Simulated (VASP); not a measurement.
Data:

```
CELL_PARAMETERS angstrom
      1.24514    -2.15665     0.00000
      1.24514     2.15665     0.00000
      0.00000     0.00000     4.02320
ATOMIC_POSITIONS crystal
  Co 0.33333 0.66667 0.25000
  Co 0.66667 0.33333 0.75000
```
Starting moments (μB, in the order of the record's atoms Co Co): 1.6 1.6.

Level of theory: PBE GGA, VASP's PBE PAW potentials (set 64) (plane waves; VASP). Run with 480 eV cut-off, 24×24×12 Γ-centred mesh, first-order Methfessel-Paxton smearing of 0.10 eV, potentials Co.

Each row applies one change to this cell, which was relaxed at other settings and keeps the small stress of the first row; at a fixed cut-off the stress holds a Pulay part, so it need not integrate to ΔE exactly. Stress is in GPa, positive when the cell is compressed.

```json
[
 {"change": "none", "ΔE (meV/atom)": "0.0", "σxx": "0.53", "σyy": "0.53", "σzz": "0.34", "largest shear component, with its sign (GPa)": "0.00", "largest force (eV/Å)": "0.000", "moment (μB)": "3.22"},
 {"change": "isotropic strain of +0.5 %", "ΔE (meV/atom)": "1.1", "σxx": "-2.61", "σyy": "-2.61", "σzz": "-2.73", "largest shear component, with its sign (GPa)": "0.00", "largest force (eV/Å)": "0.000", "moment (μB)": "3.24"},
 {"change": "isotropic strain of -0.5 %", "ΔE (meV/atom)": "2.2", "σxx": "3.86", "σyy": "3.86", "σzz": "3.59", "largest shear component, with its sign (GPa)": "0.00", "largest force (eV/Å)": "0.000", "moment (μB)": "3.20"},
 {"change": "isotropic strain of +1.0 %", "ΔE (meV/atom)": "(withheld)", "σxx": "(withheld)", "σyy": "(withheld)", "σzz": "(withheld)", "largest shear component, with its sign (GPa)": "(withheld)", "largest force (eV/Å)": "(withheld)", "moment (μB)": "(withheld)"},
 {"change": "isotropic strain of -1.0 %", "ΔE (meV/atom)": "7.7", "σxx": "7.36", "σyy": "7.36", "σzz": "7.04", "largest shear component, with its sign (GPa)": "0.00", "largest force (eV/Å)": "0.000", "moment (μB)": "3.17"},
 {"change": "isotropic strain of +1.5 %", "ΔE (meV/atom)": "12.5", "σxx": "-8.26", "σyy": "-8.26", "σzz": "-8.32", "largest shear component, with its sign (GPa)": "0.00", "largest force (eV/Å)": "0.000", "moment (μB)": "3.26"},
 {"change": "isotropic strain of -1.5 %", "ΔE (meV/atom)": "16.7", "σxx": "11.07", "σyy": "11.07", "σzz": "10.76", "largest shear component, with its sign (GPa)": "0.00", "largest force (eV/Å)": "0.000", "moment (μB)": "3.13"},
 {"change": "isotropic strain of +2.0 %", "ΔE (meV/atom)": "(withheld)", "σxx": "(withheld)", "σyy": "(withheld)", "σzz": "(withheld)", "largest shear component, with its sign (GPa)": "(withheld)", "largest force (eV/Å)": "(withheld)", "moment (μB)": "(withheld)"},
 {"change": "isotropic strain of -2.0 %", "ΔE (meV/atom)": "29.3", "σxx": "15.07", "σyy": "15.07", "σzz": "14.85", "largest shear component, with its sign (GPa)": "0.00", "largest force (eV/Å)": "0.000", "moment (μB)": "3.09"},
 {"change": "isotropic strain of +2.5 %", "ΔE (meV/atom)": "35.0", "σxx": "-13.09", "σyy": "-13.09", "σzz": "-13.03", "largest shear component, with its sign (GPa)": "0.00", "largest force (eV/Å)": "0.000", "moment (μB)": "3.29"},
 {"change": "isotropic strain of -2.5 %", "ΔE (meV/atom)": "45.8", "σxx": "19.49", "σyy": "19.49", "σzz": "19.37", "largest shear component, with its sign (GPa)": "0.00", "largest force (eV/Å)": "0.000", "moment (μB)": "3.07"},
 {"change": "isotropic strain of +3.0 %", "ΔE (meV/atom)": "50.1", "σxx": "-15.24", "σyy": "-15.24", "σzz": "-15.06", "largest shear component, with its sign (GPa)": "0.00", "largest force (eV/Å)": "0.000", "moment (μB)": "3.30"},
 {"change": "isotropic strain of -3.0 %", "ΔE (meV/atom)": "66.7", "σxx": "24.35", "σyy": "24.35", "σzz": "24.29", "largest shear component, with its sign (GPa)": "0.00", "largest force (eV/Å)": "0.000", "moment (μB)": "3.05"}
]
```

Question: Fill in the missing entries.

Answer: 
- isotropic strain of +1.0 %, ΔE (meV/atom): 5.3
- isotropic strain of +1.0 %, σxx: -5.56
- isotropic strain of +1.0 %, σyy: -5.56
- isotropic strain of +1.0 %, σzz: -5.64
- isotropic strain of +1.0 %, largest shear component, with its sign (GPa): 0.00
- isotropic strain of +1.0 %, largest force (eV/Å): 0.000
- isotropic strain of +1.0 %, moment (μB): 3.25
- isotropic strain of +2.0 %, ΔE (meV/atom): 22.4
- isotropic strain of +2.0 %, σxx: -10.77
- isotropic strain of +2.0 %, σyy: -10.77
- isotropic strain of +2.0 %, σzz: -10.79
- isotropic strain of +2.0 %, largest shear component, with its sign (GPa): 0.00
- isotropic strain of +2.0 %, largest force (eV/Å): 0.000
- isotropic strain of +2.0 %, moment (μB): 3.28

Failed runs are left out, and for metals the shear rows, which the mesh's noise covers.

The compound is Co in the hcp structure. The spin order is the one that the start imposed; others were not tried in this run.
